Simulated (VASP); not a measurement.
# LiBeBO3 (P1) in VASP: single point with r2SCAN

Aim: the single point of LiBeBO3 with r2SCAN.

All numbers are computed with VASP 6.6.1; they aren't measurements. Logs are shortened: lines on timing, memory, paths and dates and some standing lists are left out, and cuts for length are marked.

**1. The cell of the first run**

The typed cell holds 12 atoms: a = 4.775 Å, b = 4.801 Å, c = 5.881 Å, α = 68.87°, β = 72.32°, γ = 61.48°.

**2. Single point, r2SCAN**

The input, POSCAR:

```
LiBeBO3
1.0
    4.7752510000     -0.0290610000     -0.0325430000
    2.3178890000      4.2041530000     -0.0512540000
    1.8317160000      1.4771570000      5.3897490000
Li Be B O
2 2 2 6
Direct
    0.7392370000      0.1295630000      0.1673210000
    0.2627720000      0.8560970000      0.8378970000
    0.3324200000      0.7403040000      0.3467650000
    0.6617100000      0.2469130000      0.6458660000
    0.0668490000      0.3987150000      0.2709580000
    0.9134620000      0.6014880000      0.7321140000
    0.1321170000      0.6745380000      0.2102020000
    0.8706590000      0.3131650000      0.7865430000
    0.3288350000      0.0907890000      0.2545600000
    0.6588210000      0.9057350000      0.7414450000
    0.2526350000      0.5907430000      0.6563330000
    0.7358450000      0.4237960000      0.3471970000
```

The input, INCAR.step1:

```
  ALGO = Normal
  EDIFF = 1E-4
  ENCUT = 520
  GGA = PE
  ISMEAR = -1
  LASPH = True
  LCHARG = False
  LREAL = False
  LWAVE = True
  NBANDS = 38
  NELM = 80
  PREC = Accurate
  SIGMA = 0.1
```

The input, INCAR.step2:

```
  ALGO = Normal
  EDIFF = 1E-6
  ENCUT = 520
  ISIF = 2
  ISMEAR = -1
  ISTART = 1
  LASPH = True
  LCHARG = False
  LMIXTAU = True
  LREAL = False
  LWAVE = False
  METAGGA = R2SCAN
  NBANDS = 38
  NELM = 80
  PREC = Accurate
  SIGMA = 0.1
```

The input, KPOINTS:

```
Automatic mesh
0
Gamma
  4 5 4
  0 0.5 0
```

Potentials or basis: VASP PAW PBE potentials, release 64 (Li_sv, Be, B, O).

Started as:

```
> cat potpaw_PBE.64/Li_sv/POTCAR potpaw_PBE.64/Be/POTCAR potpaw_PBE.64/B/POTCAR potpaw_PBE.64/O/POTCAR > POTCAR
> cp INCAR.step1 INCAR
> mpirun -np 1 vasp_std > vasp.out
> cp INCAR.step2 INCAR
> mpirun -np 1 vasp_std > vasp.out
```

OUTCAR:

```text
EDIFF = 1E-6
   ENCUT = 520
   ISIF = 2
   ISMEAR = -1
   ISTART = 1
   LASPH = True
   LREAL = False
   METAGGA = R2SCAN
   NELM = 80
   PREC = Accurate

 ion  position               nearest neighbor table
   1  0.739  0.130  0.167-   9 1.95  12 2.04   7 2.08   8 2.11
   2  0.263  0.856  0.838-  10 1.91  11 1.96   7 2.06   8 2.09
   3  0.332  0.740  0.347-   9 1.56   7 1.61  11 1.69  12 1.80
   4  0.662  0.247  0.646-  10 1.53  12 1.66   8 1.67  11 1.86
   5  0.067  0.399  0.271-   7 1.40   9 1.42  12 1.46
   6  0.913  0.601  0.732-  10 1.39   8 1.40  11 1.52
   7  0.132  0.675  0.210-   5 1.40   3 1.61   2 2.06   1 2.08
   8  0.871  0.313  0.787-   6 1.40   4 1.67   2 2.09   1 2.11
   9  0.329  0.091  0.255-   5 1.42   3 1.56   1 1.95
  10  0.659  0.906  0.741-   6 1.39   4 1.53   2 1.91
  11  0.253  0.591  0.656-   6 1.52   3 1.69   4 1.86   2 1.96
  12  0.736  0.424  0.347-   5 1.46   4 1.66   3 1.80   1 2.04

  LATTYP: Found a triclinic cell.
 ALAT       =     6.1055208636
 B/A-ratio  =     1.0401950095
 C/A-ratio  =     0.7863466721
 COS(alpha) =     0.0251984535
 COS(beta)  =     0.4390713886
 COS(gamma) =     0.6918324962

  Lattice vectors:

 A1 = (  -0.4861730000,  -2.7269960000,   5.4410030000)
 A2 = (  -2.9435350000,   1.5062180000,   5.4222920000)
 A3 = (  -2.3178890000,  -4.2041530000,   0.0512540000)

Analysis of symmetry for initial positions (statically):
=====================================================================
 Subroutine PRICEL returns:
 Original cell was already a primitive cell.

 Routine SETGRP: Setting up the symmetry group for a
 triclinic supercell.

 Subroutine GETGRP returns: Found  1 space group operations
 (whereof  1 operations were pure point group operations)
 out of a pool of  2 trial point group operations.

The static configuration has the point symmetry C_1 .

Analysis of symmetry for dynamics (positions and initial velocities):
=====================================================================
 Subroutine PRICEL returns:
 Original cell was already a primitive cell.

 Routine SETGRP: Setting up the symmetry group for a
 triclinic supercell.
[... 128 lines left out ...]
   NSW    =      0    number of steps for IOM
   IBRION =     -1    ionic relax: 0-MD 1-quasi-New 2-CG
   NFREE  =      0    steps in history (QN), initial steepest desc. (CG)
   ISIF   =      2    stress and relaxation
   ISYM   =      2    0-nonsym 1-usesym 2-fastsym
   POTIM  = 0.5000    time-step for ionic-motion
   TEBEG  =    0.0;   TEEND  =   0.0 temperature during run
   PSTRESS=    0.0 pullay stress
   NELECT =      52.0000    total number of electrons
   NUPDOWN=      -1.0000    fix difference up-down
   EMIN   =  10.00;   EMAX   =-10.00  energy-range for DOS
   EFERMI =   0.00;   METHOD = LEGACY
   ISMEAR =    -1;   SIGMA  =   0.10  broadening in eV -4-tet -1-fermi 0-gaus
   EFERMI_NEDOS =   21; number of points for ismear=-14 and -15
   IALGO  =     38    algorithm
   IMIX   =      4    mixing-type and parameters
     AMIX     =   0.40;   BMIX     =  1.00
     AMIX_MAG =   1.60;   BMIX_MAG =  1.00
  volume/ion in A,a.u.               =       9.09        61.34
  Fermi-wavevector in a.u.,A,eV,Ry     =   1.278911  2.416791 22.253857  1.635612
  Thomas-Fermi vector in A             =   2.411426
   LORBIT       =      0    0 simple, 1 ext, 2 COOP (PROOUT), +10 PAW based schemes
   METAGGA = R2SCAN    functional components
   LHFCALC =     F    Hartree Fock is set to
   AEXX    =    0.0000 exact exchange contribution
   IVDW    =     0    specifies the selected vdW correction
   LEPSILON=     F    determine dielectric tensor
   LRPA    =     F    only Hartree local field effects (RPA)
 non-spin polarized calculation
  energy-cutoff  :      520.00
  volume of cell :      109.07
 maximum number of plane-waves:      2959
   NGX = 17   NGY = 17   NGZ = 21

 number of electron      52.0000011 magnetization

 Free energy of the ion-electron system (eV)
  ---------------------------------------------------
  ext. energy  EPLUGINS =         0.00000000
  ---------------------------------------------------
  free energy    TOTEN  =       -95.72901051 eV

  energy without entropy =      -95.72901051  energy(sigma->0) =      -95.72901051

 E-fermi :   2.7144     XC(G=0): -10.3027

 val. band max:        0.3842978928   @ k =   0.5000   0.5000   0.0000
 cond. band min:       6.9467415008   @ k =   0.0000   0.1000   0.0000
 fundamental gap:      6.5624436080
 Fermi energy:         2.7144024700

 k-point     1 :       0.0000    0.1000    0.0000
  band No.  band energies     occupation
      1     -43.3065      2.00000
      2     -42.9917      2.00000
      3     -19.1396      2.00000
      4     -18.4878      2.00000
      5     -17.6174      2.00000
      6     -17.4412      2.00000
[... 973 lines left out ...]
     37      14.4385      0.00000
     38      15.1359      0.00000

 [... further k-points ...]

------------------------ aborting loop because EDIFF is reached ----------------------------------------

  FORCE on cell =-STRESS in cart. coord.  units (eV):
  Direction    XX          YY          ZZ          XY          YZ          ZX
  --------------------------------------------------------------------------------------
  -------------------------------------------------------------------------------------
  Total      -11.8588819    -11.4042619     -1.9163299      1.6319176      0.8216053      2.6646711
  in kB     -174.1995680   -167.5214830    -28.1496894     23.9718506     12.0688692     39.1423542
  external PRESSURE =    -123.2902468 kB  Pullay stress =       0.0000000 kB

 VOLUME and BASIS-vectors are now :
 -----------------------------------------------------------------------------
  energy-cutoff  :      520.00
  volume of cell :      109.07
      direct lattice vectors                 reciprocal lattice vectors
     4.775251000 -0.029061000 -0.032543000     0.208443550 -0.115399894 -0.039212517
     2.317889000  4.204153000 -0.051254000     0.000995323  0.236516902 -0.065159945
     1.831716000  1.477157000  5.389749000     0.001268035  0.001552387  0.184680993

 POSITION                                       TOTAL-FORCE (eV/Angst)
 -----------------------------------------------------------------------------------
      4.13684      0.77038      0.87112        -0.167157     -0.086997     -0.108035
      4.77393      4.82923      4.46362        -0.042972      0.227382     -0.006901
      3.93851      3.61492      1.82021         0.567327     -0.675164      0.496680
      4.91519      1.97288      3.44687        -0.032959      1.698879      0.150440
      1.73972      2.07456      1.43778         0.128905     -0.852641      0.002290
      7.09722      3.58365      3.88536         1.245440     -0.253387     -0.496579
      2.57943      3.14252      1.09406        -0.996498     -0.395791      0.080665
      6.32422      2.45314      4.19488         0.699958      0.870383     -0.044479
      2.24699      0.74816      1.35666        -0.967124      2.175340      0.200544
      6.60355      4.88393      3.92834         0.475817     -1.906390     -0.064381
      3.77789      3.44574      3.49897        -2.468072     -0.139063      0.677699
      5.13212      2.27318      1.82564         1.557336     -0.662551     -0.887942
 -----------------------------------------------------------------------------------
    total drift:                                0.028042      0.055833     -0.012648

  FREE ENERGIE OF THE ION-ELECTRON SYSTEM (eV)
  ---------------------------------------------------
  free  energy   TOTEN  =       -95.7290105149 eV

  energy  without entropy=      -95.7290105147  energy(sigma->0) =      -95.72901051
```

OSZICAR.step1:

```text
N       E                     dE             d eps       ncg     rms          rms(c)
DAV:   1     0.323186231117E+03    0.32319E+03   -0.26712E+04  3192   0.137E+03
DAV:   2    -0.621021907893E+02   -0.38529E+03   -0.36915E+03  3802   0.336E+02
DAV:   3    -0.902686751990E+02   -0.28166E+02   -0.28020E+02  4744   0.914E+01
DAV:   4    -0.917236701107E+02   -0.14550E+01   -0.14473E+01  5240   0.163E+01
DAV:   5    -0.918250735292E+02   -0.10140E+00   -0.10139E+00  4386   0.255E+00    0.171E+01
DAV:   6    -0.841859921619E+02    0.76391E+01   -0.27900E+01  3612   0.259E+01    0.589E+00
DAV:   7    -0.841362245497E+02    0.49768E-01   -0.95971E-01  4512   0.468E+00    0.365E+00
DAV:   8    -0.841205770302E+02    0.15648E-01   -0.31486E-01  3874   0.336E+00    0.600E-01
DAV:   9    -0.841173132526E+02    0.32638E-02   -0.39453E-02  4344   0.109E+00    0.192E-01
DAV:  10    -0.841193571066E+02   -0.20439E-02   -0.44827E-03  3914   0.357E-01    0.101E-01
DAV:  11    -0.841198989106E+02   -0.54180E-03   -0.62288E-04  3920   0.171E-01    0.268E-02
DAV:  12    -0.841199438859E+02   -0.44975E-04   -0.63630E-05  2936   0.543E-02
   1 F= -.84119944E+02 E0= -.84119944E+02  d E =-.857218E-10
```

It took 25 min on 1 thread of AMD EPYC 7R43 (Zen 3), shared host; peak memory 0.31 GiB.

Results:

| Property | Result |
| --- | --- |
| Free energy | -95.7290 eV |
| Largest force | 2.563 eV/Å |
| Band gap on the k mesh | 6.56 eV (least direct gap 6.71 eV) |

Forces on the atoms (eV/Å):
```
Li  -0.167 -0.087 -0.108
Li  -0.043  0.227 -0.007
Be   0.567 -0.675  0.497
Be  -0.033  1.699  0.150
B    0.129 -0.853  0.002
B    1.245 -0.253 -0.497
O   -0.996 -0.396  0.081
O    0.700  0.870 -0.044
O   -0.967  2.175  0.201
O    0.476 -1.906 -0.064
O   -2.468 -0.139  0.678
O    1.557 -0.663 -0.888
```

Caveat: the cutoff is under 1.25 times the usual one of these potentials, so pressure, stress and relaxed cells hold a basis-set (Pulay) error; the PAW data sets were made with another functional, which shifts forces and pressure a little; a shifted mesh leaves out Γ, where band edges can lie.
